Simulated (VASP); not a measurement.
Input:

```xyz
2
Lattice="0.0000 3.1995 3.1995 3.1995 0.0000 3.1995 3.1995 3.1995 0.0000" Properties=species:S:1:pos:R:3 pbc="T T T"
Ca     0.0000     0.0000     0.0000
Te     3.1995     3.1995     3.1995
```

Computed with PBE GGA, VASP's PBE PAW potentials (set 64) (plane waves; VASP). Settings: 520 eV cut-off, Gaussian smearing of 0.050 eV, potentials Ca_sv Te.

Unless said otherwise, spin-orbit coupling is left out, though it shifts the bands of the heavy elements here.

### Question
Give the energies of bands 6 to 11 at the high-symmetry points, in eV from the valence-band maximum.

### Answer

```
band     Γ      X      U      L      W
----  ----  -----  -----  -----  -----
6     0.00  -2.68  -2.40  -3.33  -2.12
7     0.00  -1.07  -2.17  -1.14  -2.12
8     0.00  -1.07  -1.16  -1.14  -1.75
9     2.97   1.56   2.59   3.67   3.65
10    2.97   3.39   4.29   4.43   3.65
11    2.97   4.03   4.63   4.44   3.84
```

The gap is indirect, 1.56 eV, from the valence maximum at Γ to the conduction minimum at X.

The compound is CaTe in the rock salt structure. It was relaxed first.
